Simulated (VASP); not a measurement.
All values below come from r2SCAN meta-GGA with spin-orbit coupling, VASP's PBE PAW potentials (set 64) (plane waves; VASP 6.6.1).

The input files of a VASP run:

**KPOINTS_OPT**
```
k-points along high-symmetry lines
8
Line-mode
Reciprocal
  0.000000   0.000000   0.000000 ! GAMMA
 -0.500000  -0.500000   0.000000 ! X

 -0.500000  -0.500000   0.000000 ! X
 -0.375000  -0.375000   0.250000 ! U

 -0.375000   0.000000   0.375000 ! K
  0.000000   0.000000   0.000000 ! GAMMA

  0.000000   0.000000   0.000000 ! GAMMA
  0.000000   0.000000   0.500000 ! L

  0.000000   0.000000   0.500000 ! L
 -0.500000  -0.250000   0.250000 ! W

 -0.500000  -0.250000   0.250000 ! W
 -0.500000  -0.500000   0.000000 ! X
```

**KPOINTS**
```
Automatic mesh
0
Gamma
8 8 8
0 0 0
```

### INCAR
```
ALGO=Normal
EDIFF=1E-6
ENCUT=400
GGA_COMPAT=F
ISMEAR=0
LASPH=T
LCHARG=F
LMAXMIX=6
LMIXTAU=T
LREAL=F
LSORBIT=T
LWAVE=F
MAGMOM=18*0
METAGGA=R2SCAN
NELM=100
PREC=Accurate
SIGMA=0.05
SYSTEM=Be5Au
```

**POSCAR**
```
Be5Au
1
    0.0000000000     3.0488910672     3.0488910672
    3.0488910672    -0.0000000000     3.0488910672
    3.0488910672     3.0488910672     0.0000000000
Be Au
5 1
Direct
  0.2500000000   0.2500000000   0.2500000000
  0.6247554441   0.6247554441   0.6247554441
  0.1257336677   0.6247554441   0.6247554441
  0.6247554441   0.1257336677   0.6247554441
  0.6247554441   0.6247554441   0.1257336677
  0.0000000000   0.0000000000   0.0000000000
```

POTCAR, in this order: Be Au (PBE.64 set). Program: vasp_ncl.

Output

### OSZICAR
```
       N       E                     dE             d eps       ncg     rms          rms(c)
DAV:   1     0.923783576981E+01    0.92378E+01   -0.82544E+03  2432   0.112E+03
DAV:   2    -0.780164345137E+02   -0.87254E+02   -0.84192E+02  2868   0.235E+02
DAV:   3    -0.818388892737E+02   -0.38225E+01   -0.37464E+01  3216   0.529E+01
DAV:   4    -0.818888574103E+02   -0.49968E-01   -0.49782E-01  3024   0.595E+00
DAV:   5    -0.818895661927E+02   -0.70878E-03   -0.70833E-03  3084   0.758E-01    0.162E+01
DAV:   6    -0.736076903004E+02    0.82819E+01   -0.39539E+01  2596   0.679E+01    0.161E+01
DAV:   7    -0.732370377769E+02    0.37065E+00   -0.36151E+00  2712   0.231E+01    0.535E+00
DAV:   8    -0.731895354246E+02    0.47502E-01   -0.36249E-01  2784   0.585E+00    0.254E+00
DAV:   9    -0.731810652074E+02    0.84702E-02   -0.95093E-03  3096   0.104E+00    0.686E-01
DAV:  10    -0.731762649610E+02    0.48002E-02   -0.98859E-03  2788   0.119E+00    0.159E-01
DAV:  11    -0.731760663340E+02    0.19863E-03   -0.14926E-03  2760   0.362E-01    0.588E-02
DAV:  12    -0.731762146221E+02   -0.14829E-03   -0.10864E-04  2692   0.121E-01    0.279E-02
DAV:  13    -0.731762338049E+02   -0.19183E-04   -0.15020E-05  2860   0.431E-02    0.172E-02
DAV:  14    -0.731762287280E+02    0.50768E-05   -0.12481E-05  2652   0.420E-02    0.282E-03
DAV:  15    -0.731762320638E+02   -0.33358E-05   -0.25186E-06  2616   0.186E-02    0.905E-04
DAV:  16    -0.731762318512E+02    0.21266E-06   -0.26572E-07  1456   0.574E-03
   1 F= -.73176232E+02 E0= -.73175446E+02  d E =-.157264E-02  mag=    -0.0000     0.0000    -0.0000
       N       E                     dE             ncg
       N       E                     dE             ncg
```

OUTCAR:
```
------------------------ aborting loop because EDIFF is reached ----------------------------------------
  FORCE on cell =-STRESS in cart. coord.  units (eV):
  Direction    XX          YY          ZZ          XY          YZ          ZX
  --------------------------------------------------------------------------------------
  Total       -0.1064122     -0.1064122     -0.1064122      0.0000000      0.0000000      0.0000000
  in kB       -3.0077819     -3.0077819     -3.0077819      0.0000000      0.0000000      0.0000000
  external PRESSURE =      -3.0077819 kB  Pullay stress =       0.0000000 kB
  volume of cell :       56.68
      direct lattice vectors                 reciprocal lattice vectors
     0.000000000  3.048891067  3.048891067    -0.163994052  0.163994052  0.163994052
     3.048891067  0.000000000  3.048891067     0.163994052 -0.163994052  0.163994052
     3.048891067  3.048891067  0.000000000     0.163994052  0.163994052 -0.163994052
 POSITION                                       TOTAL-FORCE (eV/Angst)
 -----------------------------------------------------------------------------------
      1.52445      1.52445      1.52445        -0.000000      0.000000     -0.000000
      3.80962      3.80962      3.80962         0.003244      0.003244      0.003244
      3.80962      2.28816      2.28816         0.003244     -0.003244     -0.003244
      2.28816      3.80962      2.28816        -0.003244      0.003244     -0.003244
      2.28816      2.28816      3.80962        -0.003244     -0.003244      0.003244
      0.00000      0.00000      0.00000        -0.000000      0.000000     -0.000000
 -----------------------------------------------------------------------------------
    total drift:                               -0.000000     -0.000000     -0.000000
  FREE ENERGIE OF THE ION-ELECTRON SYSTEM (eV)
  ---------------------------------------------------
  free  energy   TOTEN  =       -73.1762318512 eV

  energy  without entropy=      -73.1746592126  energy(sigma->0) =      -73.17544553

 Ion:    1  E_soc:      0.0000014

 Ion:    2  E_soc:     -0.0000012

 Ion:    3  E_soc:     -0.0000012

 Ion:    4  E_soc:     -0.0000012

 Ion:    5  E_soc:     -0.0000012

 Ion:    6  E_soc:     -0.6706523
```
(Selected blocks of OUTCAR.)

The compound is Be5Au in the sg216 structure. It was relaxed first.
